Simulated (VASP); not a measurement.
Be3ZnTe4, 8 atoms in the cell. It takes space group P-43m (No. 215, cubic). The conventional cell has a = 5.800 Å, b = 5.800 Å, c = 5.800 Å, α = 90.00°, β = 90.00°, γ = 90.00°. Be (site symmetry -42m) is surrounded by 4 Te at 2.49 Å. Zn (site symmetry -43m) has 4 Te at 2.44 Å as nearest neighbours. Te (site symmetry 3m) has 1 Zn at 2.44 Å and 3 Be at 2.49 Å as nearest neighbours. The cell was built by a generator and needn't be a form met in nature.

```yaml
Program: VASP 6.6.1
Task: relaxation of cell and atoms
Functional: PBE
Potentials_or_basis: VASP PAW PBE potentials, release 64 (Be, Zn, Te)
Cutoff: 520 eV
k_mesh: 3 × 3 × 3
Occupations: gaussian, width 0.15 eV
Spin: no spin polarisation
Further_INCAR_settings: PREC = Normal; ALGO = Fast; EDIFF = 0.0001; IBRION = 2; EDIFFG = -0.08; NSW = 24; ISIF = 3
```

Potentials or basis: VASP PAW PBE potentials, release 64 (Be, Zn, Te).

Run with:

```sh
$ cat potpaw_PBE.64/Be/POTCAR potpaw_PBE.64/Zn/POTCAR potpaw_PBE.64/Te/POTCAR > POTCAR
$ mpirun -np 4 vasp_std > vasp.out
```

Hardware: 4 MPI ranks on AMD EPYC 9R14 (Zen 4), on a shared host.

Q: How long does it take, and how much memory?

A: Wall time 26 s on 4 MPI ranks on AMD EPYC 9R14 (Zen 4), on a shared host, peak memory 0.11 GiB a rank. Counts: scf iterations 73, k points 4, ion steps 11.
